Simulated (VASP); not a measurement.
# NaAl16 in VASP: single point with revPBE

Aim: the single point of NaAl16 with revPBE.

Program: VASP 6.6.1. These are calculated values, not measurements. Logs are shortened: lines on timing, memory, paths and dates and some standing lists are left out, and cuts for length are marked.

### Step 1. The cell of the first run

The cell holds a slab with vacuum, 17 atoms: a = 5.728 Å, b = 5.728 Å, c = 27.477 Å, α = 90.00°, β = 90.00°, γ = 60.00°.

### Step 2. Single point, revPBE

Contents of INCAR:

```
SYSTEM = NaAl16
ALGO     = Normal         ! electronic algorithm
DIPOL    = 0.5 0.5 0.467
EDIFF    = 1E-7           ! SCF threshold, eV
ENCUT    = 520            ! plane-wave cutoff, eV
GGA      = RE             ! functional
IDIPOL   = 3            
ISIF     = 2              ! what is computed and relaxed
ISMEAR   = -1             ! smearing method
LASPH    = .True.         ! aspherical terms in the spheres
LCHARG   = .False.        ! write CHGCAR
LDIPOL   = .True.       
LREAL    = Auto         
LWAVE    = .False.        ! write WAVECAR
NBANDS   = 42             ! bands
NELM     = 80             ! most SCF steps
PREC     = Accurate       ! precision mode
SIGMA    = 0.1            ! smearing width, eV
```

Contents of KPOINTS:

```
k-points
0
Gamma
  6 6 1
  0 0 0
```

Contents of POSCAR:

```
NaAl16
1.0
    5.7275649276      0.0000000000      0.0000000000
    2.8637824638      4.9602167292      0.0000000000
    0.0000000000      0.0000000000     27.4769233179
Al Na
16 1
Direct
    0.0000000000      0.0000000000      0.3275475895
    0.1666666667      0.1666666667      0.4126469495
    0.3333333333      0.3333333333      0.4962040725
    0.0000000000      0.0000000000      0.5838636653
    0.0000000000      0.5000000000      0.3275475895
    0.1666666667      0.6666666667      0.4126469495
    0.3314493882      0.8342753059      0.4961156033
   -0.0033573834      0.5016786917      0.5802625347
    0.5000000000      0.0000000000      0.3275475895
    0.6666666667      0.1666666667      0.4126469495
    0.8342753059      0.3314493882      0.4961156033
    0.5016786917     -0.0033573834      0.5802625347
    0.5000000000      0.5000000000      0.3275475895
    0.6666666667      0.6666666667      0.4126469495
    0.8342753059      0.8342753059      0.4961156033
    0.5016786917      0.5016786917      0.5802625347
    0.3333333333      0.3333333333      0.6757547416
```

Potentials or basis: VASP PAW PBE potentials, release 64 (Al, Na_pv).

On the command line:

```bash
$ cat potpaw_PBE.64/Al/POTCAR potpaw_PBE.64/Na_pv/POTCAR > POTCAR
$ mpirun -np 1 vasp_std > vasp.out
```

OUTCAR:

```text
SYSTEM = NaAl16
   EDIFF = 1E-7
   ENCUT = 520
   GGA = RE
   ISIF = 2
   ISMEAR = -1
   LASPH = .True.
   LREAL = Auto
   NELM = 80
   PREC = Accurate

 ion  position               nearest neighbor table
   1  0.000  0.000  0.328-  10 2.86   6 2.86   2 2.86   9 2.86   9 2.86   5 2.86  13 2.86   5 2.86
                            13 2.86
   2  0.167  0.167  0.413-  11 2.82   7 2.82   3 2.83   9 2.86   5 2.86   1 2.86  10 2.86  10 2.86
                             6 2.86  14 2.86   6 2.86  14 2.86
   3  0.333  0.333  0.496-   2 2.83  10 2.83   6 2.83   8 2.85  12 2.85  16 2.85  11 2.86   7 2.86
                            15 2.86  15 2.86  11 2.86   7 2.86
   4  0.000  0.000  0.584-  12 2.87  12 2.87   8 2.87  16 2.87   8 2.87  16 2.87   7 2.92  15 2.92
                            11 2.92
   5  0.000  0.500  0.328-  14 2.86   2 2.86   6 2.86  13 2.86  13 2.86   1 2.86   9 2.86   9 2.86
                             1 2.86
   6  0.167  0.667  0.413-   7 2.82  15 2.82   3 2.83  13 2.86   1 2.86   5 2.86  14 2.86  14 2.86
                             2 2.86  10 2.86  10 2.86   2 2.86
   7  0.331  0.834  0.496-   6 2.82   2 2.82  14 2.83  12 2.84  16 2.84  15 2.85  11 2.85   3 2.86
                             3 2.86  15 2.88  11 2.88   4 2.92
   8  0.997  0.502  0.580-  16 2.83  12 2.83  11 2.84  15 2.84   3 2.85   4 2.87   4 2.87  16 2.89
                            12 2.89
   9  0.500  0.000  0.328-   2 2.86  14 2.86  10 2.86   1 2.86   1 2.86   5 2.86  13 2.86  13 2.86
                             5 2.86
  10  0.667  0.167  0.413-  11 2.82  15 2.82   3 2.83   1 2.86  13 2.86   9 2.86   2 2.86   2 2.86
                             6 2.86  14 2.86  14 2.86   6 2.86
  11  0.834  0.331  0.496-  10 2.82   2 2.82  14 2.83   8 2.84  16 2.84  15 2.85   7 2.85   3 2.86
                             3 2.86   7 2.88  15 2.88   4 2.92
  12  0.502  0.997  0.580-   8 2.83  16 2.83  15 2.84   7 2.84   3 2.85   4 2.87   4 2.87   8 2.89
                            16 2.89
  13  0.500  0.500  0.328-   6 2.86  10 2.86  14 2.86   5 2.86   5 2.86   1 2.86   9 2.86   1 2.86
                             9 2.86
  14  0.667  0.667  0.413-  15 2.83   7 2.83  11 2.83   5 2.86   9 2.86  13 2.86   6 2.86   6 2.86
                             2 2.86  10 2.86   2 2.86  10 2.86
  15  0.834  0.834  0.496-   6 2.82  10 2.82  14 2.83  12 2.84   8 2.84   7 2.85  11 2.85   3 2.86
                             3 2.86   7 2.88  11 2.88   4 2.92
  16  0.502  0.502  0.580-   8 2.83  12 2.83  11 2.84   7 2.84   3 2.85   4 2.87   4 2.87   8 2.89
                            12 2.89
  17  0.333  0.333  0.676-

  LATTYP: Found a hexagonal cell.
 ALAT       =     5.7275649277
 C/A-ratio  =     4.7973132850

  Lattice vectors:

 A1 = (  -2.8637824638,  -4.9602167292,   0.0000000000)
 A2 = (   5.7275649276,   0.0000000000,   0.0000000000)
 A3 = (   0.0000000000,   0.0000000000,  27.4769233179)

Analysis of symmetry for initial positions (statically):
=====================================================================
 Subroutine PRICEL returns:
 Original cell was already a primitive cell.

 Routine SETGRP: Setting up the symmetry group for a
 hexagonal supercell.

 Subroutine GETGRP returns: Found  6 space group operations
 (whereof  6 operations were pure point group operations)
 out of a pool of 24 trial point group operations.

The static configuration has the point symmetry C_3v.

Analysis of symmetry for dynamics (positions and initial velocities):
=====================================================================
 Subroutine PRICEL returns:
 Original cell was already a primitive cell.

 Routine SETGRP: Setting up the symmetry group for a
 hexagonal supercell.

 Subroutine GETGRP returns: Found  6 space group operations
 (whereof  6 operations were pure point group operations)
 out of a pool of 24 trial point group operations.

The dynamic configuration has the point symmetry C_3v.

 Subroutine INISYM returns: Found  6 space group operations
 (whereof  6 operations are pure point group operations),
 and found     1 'primitive' translations

----------------------------------------------------------------------------------------

                                     Primitive cell

  volume of cell :     780.6184

  direct lattice vectors                    reciprocal lattice vectors
     5.727564928  0.000000000  0.000000000     0.174594267 -0.100802047  0.000000000
     2.863782464  4.960216729  0.000000000     0.000000000  0.201604094  0.000000000
     0.000000000  0.000000000 27.476923318     0.000000000  0.000000000  0.036394177

  length of vectors
     5.727564928  5.727564928 27.476923318     0.201604094  0.201604094  0.036394177

[... 54 lines left out ...]
  Length of vectors
     0.033600682  0.033600682  0.036394177

  Shift w.r.t. Gamma in fractional coordinates (k-lattice)
     0.000000000  0.000000000  0.000000000

 Subroutine IBZKPT returns following result:
 ===========================================

 Found      7 irreducible k-points:

 Following reciprocal coordinates:
            Coordinates               Weight
  0.000000  0.000000  0.000000      1.000000
  0.166667 -0.000000  0.000000      6.000000
  0.333333 -0.000000  0.000000      6.000000
  0.500000 -0.000000  0.000000      3.000000
  0.333333  0.166667  0.000000      6.000000
  0.500000  0.166667  0.000000     12.000000
 -0.333333  0.333333  0.000000      2.000000
   k-points           NKPTS =      7   k-points in BZ     NKDIM =      7   number of bands    NBANDS=     42
   number of dos      NEDOS =    301   number of ions     NIONS =     17
   total plane-waves  NPLWV = 483840
   dimension x,y,z NGX =    48 NGY =   48 NGZ =  210
   dimension x,y,z NGXF=    96 NGYF=   96 NGZF=  420
   ions per type =              16   1
   NGX,Y,Z   is equivalent  to a cutoff of  13.93, 13.93, 12.71 a.u.
   NGXF,Y,Z  is equivalent  to a cutoff of  27.86, 27.86, 25.41 a.u.
 SYSTEM =  NaAl16
   PREC   = accura    normal or accurate (medium, high low for compatibility)
   ISTART =      0    job   : 0-new  1-cont  2-samecut
   ICHARG =      2    charge: 1-file 2-atom 10-const
   ISPIN  =      1    spin polarized calculation?
   LNONCOLLINEAR =      F non collinear calculations
   LSORBIT =      F    spin-orbit coupling
   LASPH  =      T    aspherical Exc in radial PAW
   ENCUT  =  520.0 eV  38.22 Ry    6.18 a.u.  10.65 10.65 51.09*2*pi/ulx,y,z
   NELM   =     80;   NELMIN=  2; NELMDL= -5     # of ELM steps
   EDIFF  = 0.1E-06   stopping-criterion for ELM
   LREAL  =      T    real-space projection
   EDIFFG = 0.1E-05   stopping-criterion for IOM
   NSW    =      0    number of steps for IOM
   IBRION =     -1    ionic relax: 0-MD 1-quasi-New 2-CG
   NFREE  =      0    steps in history (QN), initial steepest desc. (CG)
   ISIF   =      2    stress and relaxation
   ISYM   =      2    0-nonsym 1-usesym 2-fastsym
   POTIM  = 0.5000    time-step for ionic-motion
   TEBEG  =    0.0;   TEEND  =   0.0 temperature during run
   PSTRESS=    0.0 pullay stress
   NELECT =      55.0000    total number of electrons
   NUPDOWN=      -1.0000    fix difference up-down
   EMIN   =  10.00;   EMAX   =-10.00  energy-range for DOS
   EFERMI =   0.00;   METHOD = LEGACY
   ISMEAR =    -1;   SIGMA  =   0.10  broadening in eV -4-tet -1-fermi 0-gaus
   EFERMI_NEDOS =   21; number of points for ismear=-14 and -15
   IALGO  =     38    algorithm
   IMIX   =      4    mixing-type and parameters
     AMIX     =   0.40;   BMIX     =  1.00
     AMIX_MAG =   1.60;   BMIX_MAG =  1.00
  volume/ion in A,a.u.               =      45.92       309.87
  Fermi-wavevector in a.u.,A,eV,Ry     =   0.676160  1.277757  6.220479  0.457192
  Thomas-Fermi vector in A             =   1.753390
   LORBIT       =      0    0 simple, 1 ext, 2 COOP (PROOUT), +10 PAW based schemes
   GGA     = RE    functional components
   LHFCALC =     F    Hartree Fock is set to
   AEXX    =    0.0000 exact exchange contribution
   IVDW    =     0    specifies the selected vdW correction
   LEPSILON=     F    determine dielectric tensor
   LRPA    =     F    only Hartree local field effects (RPA)
 non-spin polarized calculation
  energy-cutoff  :      520.00
  volume of cell :      780.62
 maximum number of plane-waves:     21115
 NGX is ok and might be reduce to    48
   NGX = 21   NGY = 21   NGZ =103

 dipolmoment           0.000000      0.000000      0.222318 electrons x Angstroem

 number of electron      54.9999997 magnetization

 dipolmoment           0.000000      0.000000     -0.319975 electrons x Angstroem

 Free energy of the ion-electron system (eV)
  ---------------------------------------------------
  ext. energy  EPLUGINS =         0.00000000
  ---------------------------------------------------
  free energy    TOTEN  =       -55.50274515 eV

  energy without entropy =      -55.25809774  energy(sigma->0) =      -55.38042144

 E-fermi :   0.9173     XC(G=0):  -4.5075

 val. band max:        0.8035552664   @ k =   0.3333   0.1667   0.0000
 cond. band min:       0.9621359490   @ k =   0.5000   0.1667   0.0000
 fundamental gap:      0.1585806825
 Fermi energy:         0.9173262946

 k-point     1 :       0.0000    0.0000    0.0000
  band No.  band energies     occupation
      1     -24.6971      2.00000
      2     -24.6872      2.00000
      3     -24.6872      2.00000
      4      -9.8730      2.00000
      5      -8.8010      2.00000
      6      -7.2075      2.00000
[... 283 lines left out ...]
     38       3.5123      0.00000
     39       3.5434      0.00000
 [bands above 39 left out]

------------------------ aborting loop because EDIFF is reached ----------------------------------------

 vacuum level on the upper side and lower side of the slab       (xc-potential included)        -1.210         0.854

  FORCE on cell =-STRESS in cart. coord.  units (eV):
  Direction    XX          YY          ZZ          XY          YZ          ZX
  --------------------------------------------------------------------------------------
  -------------------------------------------------------------------------------------
  Total       -2.5009375     -2.5009375      1.4120752     -0.0000000      0.0000000      0.0000000
  in kB       -5.1330399     -5.1330399      2.8982084     -0.0000000      0.0000000      0.0000000
  external PRESSURE =      -2.4559571 kB  Pullay stress =       0.0000000 kB

 VOLUME and BASIS-vectors are now :
 -----------------------------------------------------------------------------
  energy-cutoff  :      520.00
  volume of cell :      780.62
      direct lattice vectors                 reciprocal lattice vectors
     5.727564928  0.000000000  0.000000000     0.174594267 -0.100802047  0.000000000
     2.863782464  4.960216729  0.000000000     0.000000000  0.201604094  0.000000000
     0.000000000  0.000000000 27.476923318     0.000000000  0.000000000  0.036394177

 POSITION                                       TOTAL-FORCE (eV/Angst)
 -----------------------------------------------------------------------------------
      0.00000      0.00000      9.00000         0.000000      0.000000     -0.038328
      1.43189      0.82670     11.33827         0.012068      0.006968     -0.015654
      2.86378      1.65341     13.63416         0.000000      0.000000      0.010913
      0.00000      0.00000     16.04278         0.000000      0.000000      0.042672
      1.43189      2.48011      9.00000        -0.007459      0.004306     -0.042739
      2.86378      3.30681     11.33827         0.000000     -0.013935     -0.015654
[... 9 lines left out ...]
      4.31010      2.48844     15.94383         0.012775      0.007376      0.018808
      2.86378      1.65341     18.56766         0.000000      0.000000      0.079685
 -----------------------------------------------------------------------------------
    total drift:                                0.000001      0.000000     -0.027235

  FREE ENERGIE OF THE ION-ELECTRON SYSTEM (eV)
  ---------------------------------------------------
  free  energy   TOTEN  =       -55.5027451510 eV

  energy  without entropy=      -55.2580977358  energy(sigma->0) =      -55.38042144

 vacuum level on the upper side and lower side of the slab         2.627         4.733
```

Run time: 10 min. Hardware: 1 thread of Intel Xeon 6975P-C (Granite Rapids), shared host; peak memory 0.91 GiB.

What came out:

```
Free energy            : -55.5027 eV
Largest force          : 0.080 eV/Å
Band gap on the k mesh : zero (an odd number of electrons rules out a gap without spin polarisation)
```

Forces in eV/Å, atoms in the order of the input:
```
Al   0.000  0.000 -0.038
Al   0.012  0.007 -0.016
Al   0.000  0.000  0.011
Al   0.000  0.000  0.043
Al  -0.007  0.004 -0.043
Al   0.000 -0.014 -0.016
Al  -0.003  0.002  0.006
Al  -0.013  0.007  0.019
Al   0.000 -0.009 -0.043
Al  -0.012  0.007 -0.016
Al   0.000 -0.004  0.006
Al   0.000 -0.015  0.019
Al   0.007  0.004 -0.043
Al   0.000  0.000  0.005
Al   0.003  0.002  0.006
Al   0.013  0.007  0.019
Na   0.000  0.000  0.080
```

Caveat: the PAW data sets were made with another functional, which shifts forces and pressure a little.

The gap in the log of VASP goes by the Fermi energy; the results here count the filled bands.